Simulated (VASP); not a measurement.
KBr (rock salt) is relaxed at rising pressure, each step from the one before. Symmetry mostly holds the structure type, and other phases were not tried. The mesh follows the cell, and a change of mesh leaves a small step in the series.

Consider the following.

KBr is taken in the cubic space group Fm-3m (No. 225), the rock salt structure, Pearson symbol cF8. Conventional cell: a = b = c = 6.7013 Å, α = β = γ = 90.00°. K on 4a has 6 Br at 3.351 Å (octahedral). Br on 4b is coordinated by 6 K at 3.351 Å (octahedral). (Neighbours: up to the widest gap in distance over summed covalent radii, below 1.35, at either atom; cation-cation and far metal-metal contacts left out.)
(The calculation used a cell of 2 atoms; values per cell refer to that cell.)

These are PBE GGA, VASP's PBE PAW potentials (set 64) (plane waves; VASP) values and carry that method's errors. Run with 500 eV cut-off, 7×7×7 Γ-centred mesh, Gaussian smearing of 0.050 eV, potentials K_sv Br.

```json
[
 {"P (GPa)": "0", "V (Å³/atom)": "37.62", "H − H(0) (eV/atom)": "0.000", "space group": "Fm-3m", "k-mesh": "7×7×7"},
 {"P (GPa)": "5", "V (Å³/atom)": "30.36", "H − H(0) (eV/atom)": "1.042", "space group": "Fm-3m", "k-mesh": "7×7×7"},
 {"P (GPa)": "10", "V (Å³/atom)": "27.10", "H − H(0) (eV/atom)": "1.934", "space group": "Fm-3m", "k-mesh": "8×8×8"},
 {"P (GPa)": "20", "V (Å³/atom)": "23.54", "H − H(0) (eV/atom)": "3.503", "space group": "Fm-3m", "k-mesh": "8×8×8"},
 {"P (GPa)": "30", "V (Å³/atom)": "21.46", "H − H(0) (eV/atom)": "4.904", "space group": "Fm-3m", "k-mesh": "8×8×8"},
 {"P (GPa)": "45", "V (Å³/atom)": "19.39", "H − H(0) (eV/atom)": "6.809", "space group": "Fm-3m", "k-mesh": "9×9×9"}
]
```

Pressures at which the relaxation failed are left out.

The compound is KBr in the rock salt structure.
